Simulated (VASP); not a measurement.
```xyz
2
Lattice="0.0000 2.3540 2.3540 2.3540 0.0000 2.3540 2.3540 2.3540 0.0000" Properties=species:S:1:pos:R:3 pbc="T T T"
Cd     0.0000     0.0000     0.0000
O      2.3540     2.3540     2.3540
```

Calculation: r2SCAN+rVV10, VASP's PBE PAW potentials (set 64) (plane waves; VASP). Run with 520 eV cut-off, 15×15×15 Γ-centred mesh, tetrahedra with Blöchl corrections, potentials Cd O.

### Question
Give the energies of bands 2 to 10 at the high-symmetry points, in eV from the valence-band maximum.

### Answer

```tsv
band	Γ	X	U	L	W
2	-6.84	-7.29	-7.26	-7.75	-7.04
3	-6.84	-6.27	-6.83	-7.45	-6.96
4	-6.84	-6.17	-6.66	-7.45	-6.96
5	-6.53	-6.17	-6.26	-6.30	-6.17
6	-6.53	-5.86	-6.14	-6.30	-5.96
7	-1.34	-4.32	-3.41	-3.82	-3.00
8	-1.34	-2.31	-2.85	0.00	-3.00
9	-1.34	-2.31	-1.26	0.00	-1.82
10	0.02	4.52	6.08	5.01	6.64
```

The gap is indirect, 0.02 eV, from the valence maximum at L to the conduction minimum at Γ.

The structure comes from a measured CdO entry (Fm-3m) of the Crystallography Open Database, whose conditions weren't checked. It was relaxed first.
